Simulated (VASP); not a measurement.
# TlO (P6_3mc) in VASP: single point with r2SCAN

Aim: the single point of TlO with r2SCAN.

Everything below comes from runs of VASP 6.6.1. Logs are shortened: lines on timing, memory, paths and dates and some standing lists are left out, and cuts for length are marked.

## (1) The cell of the first run

It takes space group P6_3mc (No. 186, hexagonal). The conventional cell has a = 3.941 Å, b = 3.941 Å, c = 6.316 Å, α = 90.00°, β = 90.00°, γ = 120.00°. Tl (site symmetry 3m) has 4 O at 2.18 to 2.48 Å within 2.9 Å. O (site symmetry 3m) has 4 Tl at 2.18 to 2.48 Å within 2.9 Å.

## (2) Single point, r2SCAN

Contents of POSCAR:

```
TlO
1.0
    3.9411590000      0.0000000000      0.0000000000
   -1.9705800000      3.4131480000      0.0000000000
    0.0000000000      0.0000000000      6.3162870000
Tl O
2 2
Direct
    0.6666700000      0.3333300000      0.0000000000
    0.3333400000      0.6666700000      0.5000000000
    0.6666700000      0.3333300000      0.3450000000
    0.3333400000      0.6666700000      0.8450000000
```

Contents of INCAR.step1:

```
ALGO = Normal ; EDIFF = 1E-4
ENCUT = 520 ; GGA = PE
ISMEAR = 0 ; LASPH = T
LCHARG = F ; LREAL = F
LWAVE = T ; NBANDS = 27
NELM = 80 ; PREC = Accurate
SIGMA = 0.094
```

Contents of INCAR.step2:

```
ALGO = Normal ; EDIFF = 1E-6
ENCUT = 520 ; ISIF = 2
ISMEAR = 0 ; ISTART = 1
LASPH = T ; LCHARG = F
LMIXTAU = T ; LREAL = F
LWAVE = F ; METAGGA = R2SCAN
NBANDS = 27 ; NELM = 80
PREC = Accurate ; SIGMA = 0.094
```

Contents of KPOINTS:

```
k-points
0
Gamma
  10 10 6
```

Potentials or basis: VASP PAW PBE potentials, release 64 (Tl_d, O).

Started as:

```sh
> cat potpaw_PBE.64/Tl_d/POTCAR potpaw_PBE.64/O/POTCAR > POTCAR
> cp INCAR.step1 INCAR
> mpirun -np 1 vasp_std > vasp.out
> cp INCAR.step2 INCAR
> mpirun -np 1 vasp_std > vasp.out
```

OUTCAR:

```text
EDIFF = 1E-6
   ENCUT = 520
   ISIF = 2
   ISMEAR = 0
   ISTART = 1
   LASPH = T
   LREAL = F
   METAGGA = R2SCAN
   NELM = 80
   PREC = Accurate

 ion  position               nearest neighbor table
   1  0.667  0.333  0.000-   3 2.18   4 2.48   4 2.48   4 2.48   2 3.89   2 3.89   2 3.89   2 3.89
                             2 3.89   2 3.89
   2  0.333  0.667  0.500-   4 2.18   3 2.48   3 2.48   3 2.48   1 3.89   1 3.89   1 3.89   1 3.89
                             1 3.89   1 3.89
   3  0.667  0.333  0.345-   1 2.18   2 2.48   2 2.48   2 2.48
   4  0.333  0.667  0.845-   2 2.18   1 2.48   1 2.48   1 2.48

  LATTYP: Found a hexagonal cell.
 ALAT       =     3.9411590000
 C/A-ratio  =     1.6026470893

  Lattice vectors:

 A1 = (   3.9411590000,   0.0000000000,   0.0000000000)
 A2 = (  -1.9705800000,   3.4131480000,   0.0000000000)
 A3 = (   0.0000000000,   0.0000000000,   6.3162870000)

Analysis of symmetry for initial positions (statically):
=====================================================================
 Subroutine PRICEL returns:
 Original cell was already a primitive cell.

 Routine SETGRP: Setting up the symmetry group for a
 hexagonal supercell.

 Subroutine GETGRP returns: Found  4 space group operations
 (whereof  1 operations were pure point group operations)
 out of a pool of 24 trial point group operations.

The static configuration has the point symmetry C_1 .
 The point group associated with its full space group is C_2v.

Analysis of symmetry for dynamics (positions and initial velocities):
=====================================================================
 Subroutine PRICEL returns:
 Original cell was already a primitive cell.

 Routine SETGRP: Setting up the symmetry group for a
 hexagonal supercell.

 Subroutine GETGRP returns: Found  4 space group operations
 (whereof  1 operations were pure point group operations)
 out of a pool of 24 trial point group operations.

The dynamic configuration has the point symmetry C_1 .
 The point group associated with its full space group is C_2v.

 Subroutine INISYM returns: Found  4 space group operations
 (whereof  1 operations are pure point group operations),
 and found     1 'primitive' translations

----------------------------------------------------------------------------------------

                                     Primitive cell

  volume of cell :      84.9652

  direct lattice vectors                    reciprocal lattice vectors
     3.941159000  0.000000000  0.000000000     0.253732468  0.146492366  0.000000000
    -1.970580000  3.413148000  0.000000000     0.000000000  0.292984658  0.000000000
     0.000000000  0.000000000  6.316287000     0.000000000  0.000000000  0.158320862

  length of vectors
     3.941159000  3.941162875  6.316287000     0.292984946  0.292984658  0.158320862

  position of ions in fractional coordinates (direct lattice)
     0.666670000  0.333330000  0.000000000
     0.333340000  0.666670000  0.500000000
     0.666670000  0.333330000  0.345000000
     0.333340000  0.666670000  0.845000000

  ion indices of the primitive-cell ions
   primitive index   ion index
                 1           1
                 2           2
                 3           3
                 4           4

----------------------------------------------------------------------------------------

 KPOINTS: k-points

Automatic generation of k-mesh.
 Grid dimensions read from file:
 generate k-points for:   10   10    6

 Generating k-lattice:

  Cartesian coordinates                     Fractional coordinates (reciprocal lattice)
     0.025373247  0.014649237  0.000000000     0.100000000  0.000000000  0.000000000
     0.000000000  0.029298466  0.000000000     0.000000000  0.100000000  0.000000000
     0.000000000  0.000000000  0.026386810     0.000000000  0.000000000  0.166666667

  Length of vectors
     0.029298495  0.029298466  0.026386810

  Shift w.r.t. Gamma in fractional coordinates (k-lattice)
     0.000000000  0.000000000  0.000000000

 Subroutine IBZKPT returns following result:
 ===========================================

 Found    124 irreducible k-points:

 Following reciprocal coordinates:
            Coordinates               Weight
  0.000000  0.000000  0.000000      1.000000
  0.100000  0.000000  0.000000      4.000000
  0.000000  0.100000  0.000000      2.000000
  0.200000  0.000000  0.000000      4.000000
  0.000000  0.200000  0.000000      2.000000
  0.300000  0.000000  0.000000      4.000000
[... 16 lines left out ...]
  0.200000  0.200000  0.000000      4.000000
 -0.400000  0.200000  0.000000      2.000000
 [... further k-points ...]
   k-points           NKPTS =    124   k-points in BZ     NKDIM =    124   number of bands    NBANDS=     27
   number of dos      NEDOS =    301   number of ions     NIONS =      4
   total plane-waves  NPLWV =  43200
   dimension x,y,z NGX =    30 NGY =   30 NGZ =   48
   dimension x,y,z NGXF=    60 NGYF=   60 NGZF=   96
   ions per type =               2   2
   NGX,Y,Z   is equivalent  to a cutoff of  12.65, 12.65, 12.63 a.u.
   NGXF,Y,Z  is equivalent  to a cutoff of  25.31, 25.31, 25.27 a.u.
 SYSTEM =  unknown system
   PREC   = accura    normal or accurate (medium, high low for compatibility)
   ISTART =      1    job   : 0-new  1-cont  2-samecut
   ICHARG =      0    charge: 1-file 2-atom 10-const
   ISPIN  =      1    spin polarized calculation?
   LNONCOLLINEAR =      F non collinear calculations
   LSORBIT =      F    spin-orbit coupling
   LASPH  =      T    aspherical Exc in radial PAW
   ENCUT  =  520.0 eV  38.22 Ry    6.18 a.u.   7.33  7.33 11.74*2*pi/ulx,y,z
   NELM   =     80;   NELMIN=  2; NELMDL=  0     # of ELM steps
   EDIFF  = 0.1E-05   stopping-criterion for ELM
   LREAL  =      F    real-space projection
[... 7 lines left out ...]
   TEBEG  =    0.0;   TEEND  =   0.0 temperature during run
   PSTRESS=    0.0 pullay stress
   NELECT =      38.0000    total number of electrons
   NUPDOWN=      -1.0000    fix difference up-down
   EMIN   =  10.00;   EMAX   =-10.00  energy-range for DOS
   EFERMI =   0.00;   METHOD = LEGACY
   ISMEAR =     0;   SIGMA  =   0.09  broadening in eV -4-tet -1-fermi 0-gaus
   EFERMI_NEDOS =   21; number of points for ismear=-14 and -15
   IALGO  =     38    algorithm
   IMIX   =      4    mixing-type and parameters
     AMIX     =   0.40;   BMIX     =  1.00
     AMIX_MAG =   1.60;   BMIX_MAG =  1.00
  volume/ion in A,a.u.               =      21.24       143.34
  Fermi-wavevector in a.u.,A,eV,Ry     =   1.251956  2.365854 21.325686  1.567394
  Thomas-Fermi vector in A             =   2.385879
   LORBIT       =      0    0 simple, 1 ext, 2 COOP (PROOUT), +10 PAW based schemes
   METAGGA = R2SCAN    functional components
   LHFCALC =     F    Hartree Fock is set to
   AEXX    =    0.0000 exact exchange contribution
   IVDW    =     0    specifies the selected vdW correction
   LEPSILON=     F    determine dielectric tensor
   LRPA    =     F    only Hartree local field effects (RPA)
 non-spin polarized calculation
 Gauss-broadening in eV      SIGMA  =   0.09
  energy-cutoff  :      520.00
  volume of cell :       84.97
 maximum number of plane-waves:      2321
 NGX is ok and might be reduce to    30
   NGX = 15   NGY = 15   NGZ = 23

 number of electron      37.9999994 magnetization

 Free energy of the ion-electron system (eV)
  ---------------------------------------------------
  ext. energy  EPLUGINS =         0.00000000
  ---------------------------------------------------
  free energy    TOTEN  =      -120.23015059 eV

  energy without entropy =     -120.22245626  energy(sigma->0) =     -120.22630342

 E-fermi :   3.7757     XC(G=0):  -9.9529

 val. band max:        3.7665875027   @ k =  -0.2000   0.5000   0.3333
 cond. band min:       3.8227816516   @ k =   0.5000   0.0000   0.5000
 fundamental gap:      0.0561941489
 Fermi energy:         3.7756812561

 k-point     1 :       0.0000    0.0000    0.0000
  band No.  band energies     occupation
      1     -15.3857      2.00000
      2     -15.1733      2.00000
      3      -7.8025      2.00000
      4      -7.6711      2.00000
      5      -7.6711      2.00000
      6      -7.5956      2.00000
[... 19 lines left out ...]
     26      12.5789      0.00000
     27      13.5702      0.00000

 k-point     2 :       0.1000    0.0000    0.0000
  band No.  band energies     occupation
      1     -15.3721      2.00000
      2     -15.1700      2.00000
      3      -7.7894      2.00000
      4      -7.6607      2.00000
      5      -7.6511      2.00000
      6      -7.5916      2.00000
[... 19 lines left out ...]
     26      12.6774      0.00000
     27      14.3109      0.00000

 k-point     3 :       0.0000    0.1000    0.0000
  band No.  band energies     occupation
      1     -15.3721      2.00000
      2     -15.1700      2.00000
      3      -7.7894      2.00000
      4      -7.6607      2.00000
      5      -7.6511      2.00000
      6      -7.5916      2.00000
[... 19 lines left out ...]
     26      12.6774      0.00000
     27      14.3109      0.00000

 k-point     4 :       0.2000    0.0000    0.0000
  band No.  band energies     occupation
      1     -15.3362      2.00000
      2     -15.1627      2.00000
      3      -7.7606      2.00000
      4      -7.6429      2.00000
      5      -7.6166      2.00000
      6      -7.5486      2.00000
[... 19 lines left out ...]
     26      12.7561      0.00000
     27      13.7147      0.00000
[... 516 lines left out ...]
      4      -7.6763      2.00000
      5      -7.5716      2.00000
      6      -7.5406      2.00000
[... 19 lines left out ...]
     26      11.5969      0.00000
     27      13.6517      0.00000

 k-point    23 :       0.2000    0.2000    0.0000
  band No.  band energies     occupation
      1     -15.2658      2.00000
      2     -15.1561      2.00000
      3      -7.6926      2.00000
      4      -7.6770      2.00000
      5      -7.5585      2.00000
      6      -7.5213      2.00000
[... 19 lines left out ...]
     26      12.7730      0.00000
     27      13.5448      0.00000

 k-point    24 :      -0.4000    0.2000    0.0000
  band No.  band energies     occupation
      1     -15.2658      2.00000
      2     -15.1561      2.00000
      3      -7.6926      2.00000
      4      -7.6770      2.00000
      5      -7.5585      2.00000
      6      -7.5213      2.00000
[... 19 lines left out ...]
     26      12.7729      0.00000
     27      13.5449      0.00000

 [... further k-points ...]

------------------------ aborting loop because EDIFF is reached ----------------------------------------

  FORCE on cell =-STRESS in cart. coord.  units (eV):
  Direction    XX          YY          ZZ          XY          YZ          ZX
  --------------------------------------------------------------------------------------
  -------------------------------------------------------------------------------------
  Total       -3.0155321     -3.0155648      0.9863978      0.0000004      0.0000000      0.0000000
  in kB      -56.8635021    -56.8641200     18.6003775      0.0000083      0.0000000      0.0000000
  external PRESSURE =     -31.7090815 kB  Pullay stress =       0.0000000 kB

 VOLUME and BASIS-vectors are now :
 -----------------------------------------------------------------------------
  energy-cutoff  :      520.00
  volume of cell :       84.97
      direct lattice vectors                 reciprocal lattice vectors
     3.941159000  0.000000000  0.000000000     0.253732468  0.146492366  0.000000000
    -1.970580000  3.413148000  0.000000000     0.000000000  0.292984658  0.000000000
     0.000000000  0.000000000  6.316287000     0.000000000  0.000000000  0.158320862

 POSITION                                       TOTAL-FORCE (eV/Angst)
 -----------------------------------------------------------------------------------
      1.97060      1.13770      0.00000        -0.000000      0.000033     -1.124986
      0.00002      2.27544      3.15814         0.000000     -0.000033     -1.124986
      1.97060      1.13770      2.17912        -0.000000      0.000024      1.124986
      0.00002      2.27544      5.33726         0.000000     -0.000024      1.124986
 -----------------------------------------------------------------------------------
    total drift:                               -0.000000      0.000000     -0.008450

  FREE ENERGIE OF THE ION-ELECTRON SYSTEM (eV)
  ---------------------------------------------------
  free  energy   TOTEN  =      -120.2301505876 eV

  energy  without entropy=     -120.2224562609  energy(sigma->0) =     -120.22630342
```

It took 11 min on 1 thread of Intel Xeon Platinum 8488C (Sapphire Rapids), shared host; peak memory 0.36 GiB.

Results:

```
Free energy            : -120.2302 eV
Pressure               : -3.2 GPa
Largest force          : 1.125 eV/Å
Band gap on the k mesh : zero (bands 19 and 20 overlap by 1.86 eV)
```

Forces on the atoms (eV/Å):
```
Tl   0.000  0.000 -1.125
Tl   0.000  0.000 -1.125
O    0.000  0.000  1.125
O    0.000  0.000  1.125
```

Stress tensor (GPa, compression positive):
```
-5.69  0.00  0.00
 0.00 -5.69  0.00
 0.00  0.00  1.86
```

Caveat: the stress differs along the axes, from -6 to 2 GPa; the PAW data sets were made with another functional, which shifts forces and pressure a little; spin-orbit coupling is left out, which moves the levels of the heavy elements.

The gap in the log of VASP goes by the Fermi energy; the results here count the filled bands.